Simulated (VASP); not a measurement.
Level of theory: PBE GGA, VASP's PBE PAW potentials (set 64) (plane waves; VASP).

A VASP calculation is set up with these files.

**INCAR**
```
# general
SYSTEM  = FeO
PREC    = Accurate
ENCUT   = 400   # plane-wave cut-off (eV)
LREAL   = .FALSE.
LASPH   = .TRUE.   # aspherical one-centre terms

# electronic loop
EDIFF   = 1E-6
NELM    = 100   # most electronic steps
ALGO    = Normal   # blocked Davidson
LMAXMIX = 4   # l cut-off of mixed one-centre charges

# smearing
ISMEAR  = -1   # Fermi-Dirac
SIGMA   = 0.02

# functional
GGA     = PE   # PBE

# spin
ISPIN   = 2
MAGMOM  = 4.0 -4.0 0.0 0.0

# ions
ISIF    = 2   # forces and stress, cell fixed

# output
LWAVE   = .FALSE.
LCHARG  = .FALSE.
LORBIT  = 11   # lm-projected
```

**KPOINTS**
```
Automatic mesh
0
Gamma
2 2 2
0 0 0
```

File POSCAR:
```
FeO
4.330
  1.0000000000   0.5000000000   0.5000000000
  0.5000000000   1.0000000000   0.5000000000
  0.5000000000   0.5000000000   1.0000000000
Fe O
2 2
Cartesian
  0.0000000000   0.0000000000   0.0000000000
  1.0000000000   1.0000000000   1.0000000000
  0.5000000000   0.5000000000   0.5000000000
  1.5000000000   1.5000000000   1.5000000000
```

POTCAR, in this order: Fe O (PBE.64 set). Program: vasp_std.

What VASP printed:

File OSZICAR:
```
       N       E                     dE             d eps       ncg     rms          rms(c)
DAV:   1     0.237555049828E+03    0.23756E+03   -0.11806E+04   288   0.156E+03
DAV:   2     0.547111794042E+01   -0.23208E+03   -0.22471E+03   290   0.378E+02
DAV:   3    -0.336372764886E+02   -0.39108E+02   -0.37339E+02   490   0.155E+02
DAV:   4    -0.355686984600E+02   -0.19314E+01   -0.19131E+01   390   0.308E+01
DAV:   5    -0.356010873937E+02   -0.32389E-01   -0.32329E-01   378   0.408E+00    0.220E+01
DAV:   6    -0.308690914154E+02    0.47320E+01   -0.68514E+01   462   0.104E+02    0.253E+01
DAV:   7    -0.296199028044E+02    0.12492E+01   -0.80294E+00   442   0.534E+01    0.121E+01
DAV:   8    -0.296698600287E+02   -0.49957E-01   -0.11001E+00   368   0.830E+00    0.740E+00
DAV:   9    -0.296199214601E+02    0.49939E-01   -0.13623E-01   494   0.640E+00    0.102E+00
DAV:  10    -0.296302125492E+02   -0.10291E-01   -0.28224E-02   390   0.278E+00    0.320E-01
DAV:  11    -0.296299362390E+02    0.27631E-03   -0.76757E-03   468   0.123E+00    0.969E-02
DAV:  12    -0.296300900314E+02   -0.15379E-03   -0.56019E-04   328   0.246E-01    0.859E-02
DAV:  13    -0.296301094079E+02   -0.19377E-04   -0.69767E-05   456   0.994E-02    0.754E-02
DAV:  14    -0.296301221942E+02   -0.12786E-04   -0.30148E-04   460   0.291E-01    0.435E-02
DAV:  15    -0.296301546788E+02   -0.32485E-04   -0.20026E-04   444   0.209E-01    0.240E-02
DAV:  16    -0.296301924389E+02   -0.37760E-04   -0.63397E-05   430   0.858E-02    0.281E-02
DAV:  17    -0.296302101078E+02   -0.17669E-04   -0.13131E-05   272   0.402E-02    0.330E-02
DAV:  18    -0.296301134657E+02    0.96642E-04   -0.27225E-04   444   0.228E-01    0.270E-02
DAV:  19    -0.296300937951E+02    0.19671E-04   -0.16857E-04   444   0.149E-01    0.238E-02
DAV:  20    -0.296300543872E+02    0.39408E-04   -0.22822E-04   444   0.175E-01    0.261E-02
DAV:  21    -0.296300853916E+02   -0.31004E-04   -0.18882E-05   360   0.448E-02    0.238E-02
DAV:  22    -0.296300858758E+02   -0.48425E-06   -0.25907E-06   188   0.196E-02
   1 F= -.29630086E+02 E0= -.29625352E+02  d E =-.946720E-02  mag=     0.0000
```

### OUTCAR
```
------------------------ aborting loop because EDIFF is reached ----------------------------------------
  FORCE on cell =-STRESS in cart. coord.  units (eV):
  Direction    XX          YY          ZZ          XY          YZ          ZX
  --------------------------------------------------------------------------------------
  Total       -2.9735374     -2.9735374     -2.9735374      0.4995366      0.4995366      0.4995366
  in kB     -117.3681584   -117.3681584   -117.3681584     19.7171519     19.7171519     19.7171519
  external PRESSURE =    -117.3681584 kB  Pullay stress =       0.0000000 kB
  volume of cell :       40.59
      direct lattice vectors                 reciprocal lattice vectors
     4.330000000  2.165000000  2.165000000     0.346420323 -0.115473441 -0.115473441
     2.165000000  4.330000000  2.165000000    -0.115473441  0.346420323 -0.115473441
     2.165000000  2.165000000  4.330000000    -0.115473441 -0.115473441  0.346420323
 POSITION                                       TOTAL-FORCE (eV/Angst)
 -----------------------------------------------------------------------------------
      0.00000      0.00000      0.00000        -0.000000      0.000000      0.000000
      4.33000      4.33000      4.33000         0.000000     -0.000000      0.000000
      2.16500      2.16500      2.16500         0.000000     -0.000000     -0.000000
      6.49500      6.49500      6.49500        -0.000000      0.000000      0.000000
 -----------------------------------------------------------------------------------
    total drift:                                0.000000      0.000000      0.000000
  FREE ENERGIE OF THE ION-ELECTRON SYSTEM (eV)
  ---------------------------------------------------
  free  energy   TOTEN  =       -29.6300858758 eV

  energy  without entropy=      -29.6206186744  energy(sigma->0) =      -29.62535228

 total charge

# of ion       s       p       d       tot
------------------------------------------
    1        0.256   0.341   6.131   6.728
    2        0.256   0.341   6.131   6.728
    3        1.575   3.455   0.000   5.030
    4        1.575   3.455   0.000   5.030
--------------------------------------------------
tot          3.662   7.593  12.262  23.516

 magnetization (x)

# of ion       s       p       d       tot
------------------------------------------
    1        0.016   0.003   3.429   3.448
    2       -0.016  -0.003  -3.429  -3.448
    3        0.000   0.000   0.000   0.000
    4        0.000   0.000   0.000   0.000
--------------------------------------------------
tot          0.000   0.000   0.000   0.000
```
(Selected blocks of OUTCAR.)

**OUTCAR**
```
 val. band max:        5.9738898320   @ k =   0.5000   0.5000   0.5000

 cond. band min:       6.0532680673   @ k =   0.0000   0.0000   0.0000


 Fermi energy:         5.9759569004

 spin component 1

 k-point     1 :       0.0000    0.0000    0.0000
  band No.  band energies     occupation
      1     -14.2946      1.00000
      2     -13.1523      1.00000
      3      -2.2202      1.00000
      4       0.1122      1.00000
      5       0.1122      1.00000
      6       2.5627      1.00000
      7       2.5876      1.00000
      8       2.5876      1.00000
      9       2.7150      1.00000
     10       2.7151      1.00000
     11       3.0604      1.00000
     12       3.9101      1.00000
     13       3.9101      1.00000
     14       6.0533      0.02052
     15       6.0533      0.02048
     16       6.2202      0.00000
     17       6.4870      0.00000
     18       7.9474      0.00000

 k-point     2 :       0.5000   -0.0000   -0.0000
  band No.  band energies     occupation
      1     -13.1747      1.00000
      2     -13.1560      1.00000
      3      -1.3560      1.00000
      4      -1.0774      1.00000
      5      -0.2457      1.00000
      6       0.3258      1.00000
      7       0.3586      1.00000
      8       1.0703      1.00000
      9       2.6837      1.00000
     10       3.1738      1.00000
     11       3.6219      1.00000
     12       4.5587      1.00000
     13       4.7761      1.00000
     14       5.4315      1.00000
     15       6.6795      0.00000
     16       6.7916      0.00000
     17       7.6528      0.00000
     18       7.7031      0.00000

 k-point     3 :       0.5000    0.5000    0.0000
  band No.  band energies     occupation
      1     -13.1628      1.00000
      2     -13.1574      1.00000
      3      -2.1969      1.00000
      4      -0.9618      1.00000
      5       0.1535      1.00000
      6       0.1764      1.00000
      7       1.4208      1.00000
...
```

At this cut-off the stress carries a Pulay error, which pulls relaxed volumes low.

The structure is a typed FeO crystal (Fm-3m). The cell was not relaxed at this level. The spins are set antiferromagnetic. Bands are partly filled at the Fermi level, so this run is metallic, and the printed band edges do not enclose a gap. The k-mesh is coarse (spacing up to 1.20 per Å, 2π included), so the numbers may not be converged in it. The run is one of a series of settings (KPOINTS 2×2×2 Γ-centred mesh against the base run), some of them coarse on purpose.
